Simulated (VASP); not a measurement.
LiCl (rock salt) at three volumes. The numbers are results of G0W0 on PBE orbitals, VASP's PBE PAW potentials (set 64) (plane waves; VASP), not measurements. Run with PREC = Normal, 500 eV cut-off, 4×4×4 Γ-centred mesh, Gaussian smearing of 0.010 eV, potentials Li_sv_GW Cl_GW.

The mesh is coarse and the basis finite, so the quasiparticle values are not converged.

| V (Å³/atom) | PBE gap on the mesh (eV) | G0W0 gap (eV) | PBE direct gap (eV) | G0W0 direct gap (eV) |
|---|---|---|---|---|
| 16.30 | 6.53 | 9.10 | 6.53 | 9.10 |
| 16.97 | 6.29 | 8.87 | 6.29 | 8.87 |
| 17.65 | 6.07 | 8.66 | 6.07 | 8.66 |

Problem. Estimate the volume deformation potential dE/d ln V of the smallest direct gap at both levels.

Solution. From the outer points, about -6 eV at both levels. Any difference between the two is within the rounding of the gaps in the table.

Runs of the series that failed, ran out of time, didn't relax or are held back are left out.

The compound is LiCl in the rock salt structure.
